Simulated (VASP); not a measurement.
Calculation: PBE GGA, VASP's PBE PAW potentials (set 64) (plane waves; VASP 6.6.1).

VASP input:

KPOINTS:
```
Automatic mesh
0
Gamma
6 6 6
0 0 0
```

### INCAR
```
ALGO = Normal
EDIFF = 1E-6
ENCUT = 400
GGA = PE
ISIF = 2
ISMEAR = 0
ISPIN = 2
LASPH = T
LCHARG = F
LMAXMIX = 6
LREAL = F
LWAVE = F
MAGMOM = 2*1.0
NELM = 100
PREC = Accurate
SIGMA = 0.05
SYSTEM = HgSe
```

File POSCAR:
```
HgSe
1
    0.0000000000     3.1008000000     3.1008000000
    3.1008000000     0.0000000000     3.1008000000
    3.1008000000     3.1008000000     0.0000000000
Hg Se
1 1
Direct
  0.0000000000   0.0000000000   0.0000000000
  0.2500000000   0.2500000000   0.2500000000
```

POTCAR, in this order: Hg Se (PBE.64 set). Program: vasp_std.

Output

### OUTCAR
```
 ion  position               nearest neighbor table
   1  0.000  0.000  0.000-   2 2.69   2 2.69   2 2.69   2 2.69
   2  0.250  0.250  0.250-   1 2.69   1 2.69   1 2.69   1 2.69
  LATTYP: Found a face centered cubic cell.
 ALAT       =     6.2016000000
 Subroutine PRICEL returns:
 Original cell was already a primitive cell.
 Subroutine GETGRP returns: Found 24 space group operations
The static configuration has the point symmetry T_d .
The dynamic configuration has the point symmetry T_d .
The overall configuration has the point symmetry T_d .
 Subroutine INISYM returns: Found 24 space group operations
 Subroutine IBZKPT returns following result:
 Found     16 irreducible k-points:

 Following reciprocal coordinates:
            Coordinates               Weight
  0.000000  0.000000  0.000000      1.000000
  0.166667  0.000000  0.000000      8.000000
  0.333333  0.000000  0.000000      8.000000
  0.500000  0.000000  0.000000      4.000000
  0.166667  0.166667  0.000000      6.000000
  0.333333  0.166667  0.000000     24.000000
  0.500000  0.166667  0.000000     24.000000
 -0.333333  0.166667  0.000000     24.000000
...
```

**OSZICAR**
```
       N       E                     dE             d eps       ncg     rms          rms(c)
DAV:   1     0.973945642498E+02    0.97395E+02   -0.72739E+03   896   0.910E+02
DAV:   2    -0.203326154325E+00   -0.97598E+02   -0.92278E+02  1034   0.242E+02
DAV:   3    -0.403924356217E+01   -0.38359E+01   -0.38098E+01  1046   0.495E+01
DAV:   4    -0.405650026455E+01   -0.17257E-01   -0.17256E-01  1016   0.341E+00
DAV:   5    -0.405659346416E+01   -0.93200E-04   -0.93199E-04  1058   0.230E-01    0.868E+00
DAV:   6    -0.407326817228E+01   -0.16675E-01   -0.60180E-01  1076   0.111E+01    0.589E+00
DAV:   7    -0.407447214289E+01   -0.12040E-02   -0.14130E-01   896   0.285E+00    0.330E+00
DAV:   8    -0.407866109239E+01   -0.41889E-02   -0.20542E-02   896   0.135E+00    0.930E-01
DAV:   9    -0.407314277021E+01    0.55183E-02   -0.24248E-03   920   0.470E-01    0.247E-01
DAV:  10    -0.407239265463E+01    0.75012E-03   -0.46161E-04   926   0.244E-01    0.959E-02
DAV:  11    -0.407240969609E+01   -0.17041E-04   -0.46617E-05   998   0.725E-02    0.587E-02
DAV:  12    -0.407243621511E+01   -0.26519E-04   -0.16714E-05   920   0.347E-02    0.193E-02
DAV:  13    -0.407244788309E+01   -0.11668E-04   -0.96062E-06   908   0.249E-02    0.763E-03
DAV:  14    -0.407244985693E+01   -0.19738E-05   -0.19629E-06   894   0.974E-03    0.183E-03
DAV:  15    -0.407245002774E+01   -0.17081E-06   -0.18531E-07   652   0.342E-03
   1 F= -.40724500E+01 E0= -.40722715E+01  d E =-.357089E-03  mag=     0.0000
```

File OUTCAR:
```
------------------------ aborting loop because EDIFF is reached ----------------------------------------
  FORCE on cell =-STRESS in cart. coord.  units (eV):
  Direction    XX          YY          ZZ          XY          YZ          ZX
  --------------------------------------------------------------------------------------
  Total        0.5698741      0.5698741      0.5698741     -0.0000000     -0.0000000      0.0000000
  in kB       15.3122220     15.3122220     15.3122220     -0.0000000     -0.0000000      0.0000000
  external PRESSURE =      15.3122220 kB  Pullay stress =       0.0000000 kB
  volume of cell :       59.63
      direct lattice vectors                 reciprocal lattice vectors
     0.000000000  3.100800000  3.100800000    -0.161248710  0.161248710  0.161248710
     3.100800000  0.000000000  3.100800000     0.161248710 -0.161248710  0.161248710
     3.100800000  3.100800000  0.000000000     0.161248710  0.161248710 -0.161248710
  FREE ENERGIE OF THE ION-ELECTRON SYSTEM (eV)
  ---------------------------------------------------
  free  energy   TOTEN  =        -4.0724500277 eV

  energy  without entropy=       -4.0720929390  energy(sigma->0) =       -4.07227148
```
(Selected blocks of OUTCAR.)

The moments were started parallel, and other spin orders were not tried in this run.

The compound is HgSe in the zinc blende structure. The cell was not relaxed at this level.
